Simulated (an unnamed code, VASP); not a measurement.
## Zr (Zr strained to the junction's net): VASP beside the unnamed code

Aim: how closely do two programs agree when they are given the same cell, functional and k mesh? The structure shown is the end of the unnamed-code relaxation below.

Method: plane waves, with VASP 6.6.1 beside it; PBE, in the unnamed code.

**1. Starting point**

Symmetry: P6_3/mmc, No. 194, hexagonal system. Conventional cell: a = 3.208 Å, b = 3.208 Å, c = 5.207 Å, α = 90.00°, β = 90.00°, γ = 120.00°. Nearest to Zr lie 12 Zr at 3.20 to 3.21 Å.

**2. The unnamed code: relaxation, PBE**

The unnamed code runs on its default PAW (the set named soft_2) files.

This run makes the geometry at which the two programs are then compared.

The input, input.yaml:

```yaml
crystal:
  lattice:
    - [3.208, 0.0, 0.0]
    - [-1.604, 2.7782094953, 0.0]
    - [0.0, 0.0, 5.1946495356]
  atoms:
    - { symbol: Zr, position: [0.0, 0.0, 0.0] }
    - { symbol: Zr, position: [0.3333333333, 0.6666666667, 0.5] }
kpoints:
  mp_grid: { grid: [12, 12, 6] }
scf:
  occupations: { method: fermi_dirac, width: 0.1 }
  max_iter: 150
hamiltonian:
  xc: pbe
relax:
  f_tol: 0.01
  max_steps: 40
  cell: { fix: [a, b, angles] }
```

The run is started by

```console
dft run input.yaml --threads 4 --pin off --max-ram 12288MiB --backend cpu --events-out ev --progress --plain --runs-dir out
```

Numbers of over 12 decimals in the logs are rounded to 6 here.

The program printed:

```text
Engine: dft, aarch64-unknown-linux-gnu
Pseudopotentials: kind: paw
Pseudopotential: Zr, paw, valence charge 12, recommended cutoff 420 eV (normal), Zr.paw
Functional definition: PBE
  parameter kappa = 0.804
  parameter beta = 0.066725
  exchange = pbe_x(kappa = kappa, mu = beta*pi^2/3)
  correlation = pbe_c(beta = beta)
Crystal: 2 atoms, lattice volume = 46.297 Å³
Basis set: ecut = 420 eV, 917 PW (Γ), exchange–correlation on 48×48×72 points (8 copies of the dense FFT grid, shifted against one another)
Bands: 16, of which v1, the nominal top of the filled ones, is band 12 counted from 1 (11 counted from 0)
Symmetry: 24 space group operations
Space group: P63/mmc (ITA 194), of the structure as read, at distance tolerance 3.6e-5 Å
k-points: 76 of 864
Non-local potential: Zr, projectors of the file, l = 0: 3, l = 1: 2, l = 2: 2, l = 3: 2
PAW form: soft (Blöchl's): semilocal exchange-correlation on the pseudo side does not see the compensation charge
PAW one-centre angular grid: Zr, 590 points (default); XC on 64 Gauss nodes
Initial density: superposition of atomic densities (neutral atoms: chi_scale 0, normalization atom), corrected by the library's trained network
Initial wavefunctions: pseudopotential atomic-orbital guess
Functional: x = pbe(κ = 0.804, μ = 0.219515), c = pbe(β = 0.066725)
SCF iter   1: F=—  HF=-8367.702452 eV  |F-HF|=—  |Δ(HF+E_count)|=         —  Δρ=2.66e-3  dr2=1.13e-3  ethr=1.77e-3  ⟨swp⟩=4.8  Hψ=5150  notcnv=0
preconditioner: auto → Kerker (q_TF=auto, 2.445 Å⁻¹)  [metal: Δε(μ)=0.024 eV  Ē_g=3.156 eV  σ=0.100 eV  W_gap=0.06  n_scr=10 (ndim 8)  ℏωp=15.4 eV  f_vac=0.000  D(μ)=2.16/eV (n_scr^D=22)]
SCF iter   2: F=—  HF=-8367.701817 eV  |F-HF|=—  |Δ(HF+E_count)|=   6.35e-4  Δρ=1.61e-3  dr2=4.70e-4  ethr=4.70e-6  ⟨swp⟩=2.5  Hψ=2691  notcnv=0
SCF iter   3: F=—  HF=-8367.702163 eV  |F-HF|=—  |Δ(HF+E_count)|=   3.47e-4  Δρ=2.82e-4  dr2=2.43e-5  ethr=1.96e-6  ⟨swp⟩=3.0  Hψ=2196  notcnv=0
SCF iter   4: F=—  HF=-8367.702158 eV  |F-HF|=—  |Δ(HF+E_count)|=   5.03e-6  Δρ=1.09e-4  dr2=4.27e-6  ethr=1.01e-7  ⟨swp⟩=2.5  Hψ=2038  notcnv=0
iter 5 did not close the SCF: its close was put off for the readings that it lacked (scf_convergence_deferred on its scf_iter line)
SCF iter   5: F=-8367.702158 eV  HF=-8367.702158 eV  |F-HF|=1.70e-9  |Δ(HF+E_count)|=   4.57e-7  Δρ=1.48e-5  dr2=6.70e-8  ethr=1.78e-8  ⟨swp⟩=2.7  Hψ=2229  notcnv=0
SCF iter   6: F=-8367.702158 eV  HF=-8367.702158 eV  |F-HF|=9.30e-10  |Δ(HF+E_count)|=   7.43e-9  Δρ=3.30e-6  dr2=3.27e-9  ethr=2.79e-10  ⟨swp⟩=1.8  Hψ=3799  notcnv=0
SCF 1 converged in 6 iterations: F = -8367.702158 eV  dr2 = 3.27e-9
  greatest PAW one-centre occupation: 0.996 electrons in one spin orbital (limit 2), on the Zr atom at site 1 (counted from 0), in its partial waves of l = 0
relax step   1: F+E_penalty+E_count = -8367.70215782 eV  Δ(F+E_penalty+E_count) = +0.000e0 eV  max|allowed force component| = 8.789e-17 eV/Å  Δτ_max = 0.0000 Å  P = +1.015 GPa  Ω = 46.297 Å³  fix = [a, b, alpha, beta, gamma]  reactions: a +1.324, b +1.324 GPa  (6 SCF iters, dr2 threshold 1.00e-7 eV, accepted)
[...]
relax step   2: F+E_penalty+E_count = -8367.70223627 eV  Δ(F+E_penalty+E_count) = -7.845e-5 eV  max|allowed force component| = 4.279e-17 eV/Å  Δτ_max = 0.0000 Å  P = +0.641 GPa  Ω = 46.470 Å³  energy of the carried Pulay correction = -2.045e-5 eV  fix = [a, b, alpha, beta, gamma]  reactions: a +1.068, b +1.068 GPa  (3 SCF iters, dr2 threshold 2.00e-7 eV, accepted)
[...]
relax step   3: F+E_penalty+E_count = -8367.70228338 eV  Δ(F+E_penalty+E_count) = -4.712e-5 eV  max|allowed force component| = 7.864e-17 eV/Å  Δτ_max = 0.0000 Å  P = +0.770 GPa  Ω = 46.410 Å³  energy of the carried Pulay correction = -1.336e-5 eV  fix = [a, b, alpha, beta, gamma]  reactions: a +1.157, b +1.157 GPa  (3 SCF iters, dr2 threshold 1.11e-7 eV, accepted)
[...]
relax step   4: F+E_penalty+E_count = -8367.70229847 eV  Δ(F+E_penalty+E_count) = -1.508e-5 eV  max|allowed force component| = 7.401e-17 eV/Å  Δτ_max = 0.0000 Å  P = +0.771 GPa  Ω = 46.410 Å³  fix = [a, b, alpha, beta, gamma]  reactions: a +1.157, b +1.157 GPa  stress off target by 1.49e-3 GPa on what of the cell is left free  SCF on the basis re-selected at this cell (its energy is not comparable with the rows above)  (4 SCF iters)
basis re-selected at this cell: Δ(F+E_penalty+E_count) = -1.508e-5 eV, ΔP = +0.000 GPa vs the last step (what re-selecting the basis moved, of the pressure what is left beyond the Pulay correction that the steps carried, after the strain that the cell walked since its last selection, with what the two solves' SCF thresholds leave and, on support functions, any second-order correction that the steps lacked; it is no m [...]
SCF converged after 4 iterations
Free energy (F): -8367.702298 eV
Harris-Foulkes:  -8367.702298 eV  (|F-HF|=3.64e-12)
Internal energy: -8367.629180 eV  (E = F + TS)
E sigma→0 (E₀):  -8367.665739 eV
Entropy (-TS):   -0.073119 eV (-36.559 meV/atom)
Fermi energy:    14.025595 eV
--- Per-component energies (eV) ---
  E_band       = -192.124884
  E_kinetic    = 665.506000
  E_local      = -1250.596039  (includes V_loc(G=0)·N_el)
  E_nonlocal   = 161.127965
  E_hartree    = 387.207262
  E_xc         = -322.986524
  E_vxc        = -381.414641  (∫ρ·V_xc dr)
  E_paw        = -5908.277236  (= ΣΔE_a)
  E_vpaw       = -161.162749  (= ΣTr[D̂ρ^β])
  E_aug_tail   = 0.000049  (compensation charges beyond the density's cutoff)
  E_ewald      = -2099.610657
  E_smearing   = -0.073119  (= −TS)
  E_closure    = 0.000000  (closes the sum)
  Σ components = -8367.702298   (vs F -8367.702298, Δ=0.00e0)
--- Forces (eV/Å), atoms counted from 1 ---
  atom   1  Zr    -0.00000000    -0.00000000     0.00000000
  atom   2  Zr     0.00000000     0.00000000     0.00000000
  max |Σ_I F_I| component: 1.85e-17 eV/Å
--- Stress (GPa, compression-positive) ---
        1.156587       0.000000       0.000000
        0.000000       1.156587       0.000000
        0.000000       0.000000      -0.001487
  P = ⅓ Tr σ = 0.7706 GPa (7.706 kbar)
--- Band table (eV; the first three rows and the last of 76) ---
  k-point 0: bands = [... 8 lower, 8.4044, 11.0116, 14.9146, 14.9539, 14.9539, 15.0946, 15.6064, 15.6064]
  k-point 1: bands = [... 8 lower, 8.6296, 10.9805, 14.7131, 14.7487, 14.8666, 14.8666, 15.4569, 15.4569]
  k-point 2: bands = [... 8 lower, 9.2493, 10.7352, 14.1187, 14.3566, 14.7952, 14.7952, 15.1488, 15.1488]
  k-point 75: bands = [... 8 lower, 12.6256, 12.6256, 12.7994, 12.7994, 14.0322, 14.0322, 16.0617, 16.0617]
--- Relaxed structure (3 steps of the walk, 3 accepted, 1 SCFs on fresh bases) ---
  F+E_penalty+E_count = -8367.70229847 eV   max|allowed force component| = 7.401e-17 eV/Å   (the final SCF, on the basis selected at the relaxed cell)
  cell:  # Å, volume = 46.4102 Å³
    - [3.208000, 0, 0.0]
    - [-1.604000, 2.778209, 0.0]
    - [0.0, 0.0, 5.207321]
  atoms:
    - { symbol: Zr, position: [9.251858539620032e-18, -5.0885221963063406e-17, 0.0] }
    - { symbol: Zr, position: [0.333333, 0.666667, 0.5] }
```

Run time: 3.2 s. Hardware: 4 threads of Arm Neoverse V1, shared host; peak memory 0.38 GiB.

**3. VASP: single point, PBE**

The same cell, functional, mesh and smearing now go to VASP, with its own data sets.

Lines of VASP's logs that name or quote its potential files are left out.

The input, INCAR:

```
SYSTEM = Zr
PREC = Accurate
ENCUT = 500
EDIFF = 1E-06
NELM = 120
ISMEAR = -1
SIGMA = 0.1
LREAL = .FALSE.
ALGO = Normal
GGA = PE
NBANDS = 18
LASPH = .TRUE.
LORBIT = 11
LWAVE = .FALSE.
LCHARG = .FALSE.
ISIF = 2
GGA_COMPAT = .FALSE.
```

The input, POSCAR:

```
Zr
1.0
    3.2080000000      0.0000000000      0.0000000000
   -1.6040000000      2.7782094953      0.0000000000
    0.0000000000      0.0000000000      5.2073209127
Zr
2
Direct
    0.0000000000      1.0000000000      0.0000000000
    0.3333333334      0.6666666666      0.5000000000
```

The input, KPOINTS:

```
Automatic mesh
0
Gamma
12 12 6
0 0 0
```

Potentials, in the order of the species: Zr_sv (PBE family, release 64).

The run is started by

```console
mpirun -np 1 vasp_std
```

The program printed:

```text
[banner, memory and clock lines left out]
running    1 mpi-ranks, on    1 nodes
 distrk:  each k-point on    1 cores,    1 groups
 distr:  one band on    1 cores,    1 groups

 POSCAR found type information on POSCAR Zr
 POSCAR found :  1 types and       2 ions
 LDA part: xc-table for (Slater+PW92), standard interpolation
 POSCAR, INCAR and KPOINTS ok, starting setup
 FFT: planning ... GRIDC
 FFT: planning ... GRID_SOFT
 FFT: planning ... GRID
 WAVECAR not read
 entering main loop
       N       E                     dE             d eps       ncg     rms          rms(c)
DAV:   1     0.210506394355E+03    0.21051E+03   -0.13145E+04  2744   0.129E+03
DAV:   2    -0.473762854620E+01   -0.21524E+03   -0.21196E+03  3288   0.371E+02
DAV:   3    -0.175200694839E+02   -0.12782E+02   -0.12640E+02  4898   0.678E+01
DAV:   4    -0.177613776520E+02   -0.24131E+00   -0.24106E+00  3238   0.980E+00
DAV:   5    -0.177697730064E+02   -0.83954E-02   -0.83911E-02  4104   0.120E+00    0.144E+01
DAV:   6    -0.171793928976E+02    0.59038E+00   -0.93323E-01  2926   0.767E+00    0.568E+00
DAV:   7    -0.170654270721E+02    0.11397E+00   -0.60826E-01  3902   0.540E+00    0.112E+00
DAV:   8    -0.170715063553E+02   -0.60793E-02   -0.39355E-02  3574   0.151E+00    0.279E-01
DAV:   9    -0.170717164865E+02   -0.21013E-03   -0.17032E-03  3398   0.394E-01    0.340E-02
DAV:  10    -0.170716719499E+02    0.44537E-04   -0.44444E-05  3658   0.413E-02    0.240E-02
DAV:  11    -0.170716726715E+02   -0.72166E-06   -0.10494E-05  3060   0.370E-02    0.311E-03
DAV:  12    -0.170716726964E+02   -0.24868E-07   -0.37033E-07  1680   0.453E-03
   1 F= -.17071673E+02 E0= -.17035130E+02  d E =-.730848E-01
```

From OUTCAR (step 3):

```text
ion  position               nearest neighbor table
   1  0.000  0.000  0.000-   2 3.20   2 3.20   2 3.20   2 3.20   2 3.20   2 3.20
   2  0.333  0.667  0.500-   1 3.20   1 3.20   1 3.20   1 3.20   1 3.20   1 3.20

  LATTYP: Found a hexagonal cell.
 ALAT       =     3.2080000000
 C/A-ratio  =     1.6232297109

 Subroutine GETGRP returns: Found 24 space group operations
 (whereof 12 operations were pure point group operations)

The static configuration has the point symmetry D_3h.
 The point group associated with its full space group is D_6h.

 Found     76 irreducible k-points:

   k-points           NKPTS =     76   k-points in BZ     NKDIM =     76   number of bands    NBANDS=     18

   dimension x,y,z NGX =    24 NGY =   24 NGZ =   40
   dimension x,y,z NGXF=    48 NGYF=   48 NGZF=   80

   ENCUT  =  500.0 eV  36.75 Ry    6.06 a.u.   5.85  5.85  9.49*2*pi/ulx,y,z

   NELECT =      24.0000    total number of electrons

 k-points in reciprocal lattice and weights: Automatic mesh
   0.00000000  0.00000000  0.00000000       0.001
   0.08333333 -0.00000000  0.00000000       0.007
   0.16666667  0.00000000  0.00000000       0.007
   0.25000000  0.00000000  0.00000000       0.007
   0.33333333  0.00000000  0.00000000       0.007
   0.41666667  0.00000000  0.00000000       0.007
   0.50000000  0.00000000  0.00000000       0.003
   0.08333333  0.08333333  0.00000000       0.007
   0.16666667  0.08333333  0.00000000       0.014
[...]
0.33333333  0.25000000  0.50000000       0.014
   0.33333333  0.33333333  0.50000000       0.002

 average (electrostatic) potential at core
       1 -74.5672       2 -74.5672

 E-fermi :   8.9975

 k-point     1 :       0.0000    0.0000    0.0000
  band No.  band energies     occupation
    ...
      6     -17.3191      2.00000
      7     -17.2936      2.00000
      8     -17.2936      2.00000
      9       3.3665      2.00000
     10       5.9800      2.00000
     11       9.8871      0.00027
     12       9.9265      0.00018
     13       9.9265      0.00018
     14      10.0647      0.00005
     15      10.5790      0.00000
    ...

 k-point     2 :       0.0833   -0.0000    0.0000
  band No.  band energies     occupation
    ...
      6     -17.3455      2.00000
      7     -17.3272      2.00000
      8     -17.3007      2.00000
      9       3.5643      2.00000
     10       6.1647      2.00000
     11       9.4451      0.02250
     12       9.7002      0.00177
     13      10.1107      0.00003
     14      10.2515      0.00001
     15      10.4172      0.00000
    ...

 k-point     3 :       0.1667    0.0000    0.0000
  band No.  band energies     occupation
    ...
      8     -17.3213      2.00000
      9       4.1194      2.00000
     10       6.6334      2.00000
     11       8.8864      1.50471
     12       8.9070      1.42406
     13       9.9632      0.00013
     14      10.6505      0.00000
     15      10.6940      0.00000
     16      10.7553      0.00000
     17      10.7564      0.00000
    ...

  Total        0.3460979      0.3460979      0.0078204      0.0000000     -0.0000000     -0.0000000
  in kB       11.9480182     11.9480182      0.2699762      0.0000000     -0.0000000     -0.0000000
  external PRESSURE =       8.0553375 kB  Pullay stress =       0.0000000 kB

  energy-cutoff  :      500.00
  volume of cell :       46.41
      direct lattice vectors                 reciprocal lattice vectors
     3.208000000  0.000000000  0.000000000     0.311720698  0.179972029  0.000000000
    -1.604000000  2.778209495  0.000000000     0.000000000  0.359944058  0.000000000
     0.000000000  0.000000000  5.207320913     0.000000000  0.000000000  0.192037329

 POSITION                                       TOTAL-FORCE (eV/Angst)
 -----------------------------------------------------------------------------------
      0.00000      0.00000      0.00000         0.000000      0.000000      0.000000
      0.00000      1.85214      2.60366        -0.000000     -0.000000      0.000000
 -----------------------------------------------------------------------------------
    total drift:                               -0.000001      0.000000      0.000000

  FREE ENERGIE OF THE ION-ELECTRON SYSTEM (eV)
  ---------------------------------------------------
  free  energy   TOTEN  =       -17.0716726964 eV

  energy  without entropy=      -16.9985878836  energy(sigma->0) =      -17.03513029

 total charge
# of ion       s       p       d       tot
------------------------------------------
    1        2.233   5.959   1.632   9.824
    2        2.233   5.959   1.632   9.824
--------------------------------------------------
tot          4.466  11.919   3.264  19.649

[... 3 further parts left out ...]
```

The run ends at a pressure of 0.81 GPa.

**4. Comparison**

Known differences besides the potentials themselves: the cutoff is 420 eV in the unnamed code and 500 eV in VASP; the unnamed code's pressure holds a Pulay correction, VASP's none. Total energies have different zeros and are not compared.

Both answers:

```
      quantity  unnamed  VASP  difference
pressure (GPa)    0.77  0.81       -0.03
```

**5. Results**

| Quantity | Value |
| --- | --- |
| difference in pressure (single point, PBE) | -0.035 GPa |

The difference in pressure is -0.035 GPa (single point, PBE), within the 1 GPa picked in this series as the mark of a large difference. Such differences can come from data sets, numerical settings and the points named under the comparisons, not from the functional's error against experiment.

[Lines on the potential files, build, host, timing and source positions are cut from VASP's logs without a mark.]

[Logs are printed without paths, hosts, clocks, repeated set-up lines and the standing remarks that a program may print on its own settings, such as how far it seeks lower states.]

[Hosts, paths, dates, database ids (printed as entryN), source tags and the programs' standing remarks are cut or masked in the printed files.]

[VASP runs that did not converge can be left out without a line of their own.]
